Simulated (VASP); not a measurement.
A convergence study with VASP on CaO (rock salt): one setting is varied, all else stays as given below, so the limit is that of these other settings. The cell's lengths are 1 % over those of the tabulated start and one atom is moved, so it is off equilibrium.

```xyz
2
Lattice="0.0000 2.4291 2.4291 2.4291 0.0000 2.4291 2.4291 2.4291 0.0000" Properties=species:S:1:pos:R:3 pbc="T T T"
Ca     0.0000     0.0000     0.0000
O      2.4896     2.4291     2.4291
```

Level of theory: PBE GGA, VASP's PBE PAW potentials (set 64) (plane waves; VASP). The tightest run used: 1000 eV cut-off, 11×11×11 Γ-centred mesh, Gaussian smearing of 0.050 eV, potentials Ca_sv O.

The reference is ENCUT = 1000, which took about 70 core-seconds. The timings are rough (shared machines, no repeats); factors under 2 mean little.

### Question
Of the settings ENCUT = 250; ENCUT = 300; ENCUT = 350; ENCUT = 400; ENCUT = 450; ENCUT = 500; ENCUT = 550; ENCUT = 600; ENCUT = 650; ENCUT = 700; ENCUT = 750; ENCUT = 800; ENCUT = 850; ENCUT = 1000, which is the lowest that keeps the difference from the reference in E (eV/atom) within 0.001 from there on, and what does it cost?

### Answer
ENCUT = 700; its cost over the reference is within a factor of 2.
| setting | difference in E (eV/atom) | cost over the reference |
|---|---|---|
| ENCUT = 250 | 0.1874 | about 1/4 |
| ENCUT = 300 | 0.0718 | about 1/3 |
| ENCUT = 350 | 0.0259 | about 1/3 |
| ENCUT = 400 | 0.0072 | about 1/3 |
| ENCUT = 450 | 0.0012 | about 1/3 |
| ENCUT = 500 | 0.0030 | within a factor of 2 |
| ENCUT = 550 | 0.0027 | within a factor of 2 |
| ENCUT = 600 | 0.0019 | within a factor of 2 |
| ENCUT = 650 | 0.0013 | within a factor of 2 |
| ENCUT = 700 | 0.0006 | within a factor of 2 |
| ENCUT = 750 | 0.0003 | within a factor of 2 |
| ENCUT = 800 | 0.0001 | within a factor of 2 |
| ENCUT = 850 | 0.0000 | within a factor of 2 |
| ENCUT = 1000 | 0.0000 | reference |

Left out are rungs that failed or repeat a setting and relaxations that didn't move; long series are thinned to 24 rows.

The compound is CaO in the rock salt structure. The cell was not relaxed at this level, it is distorted from the ideal structure.
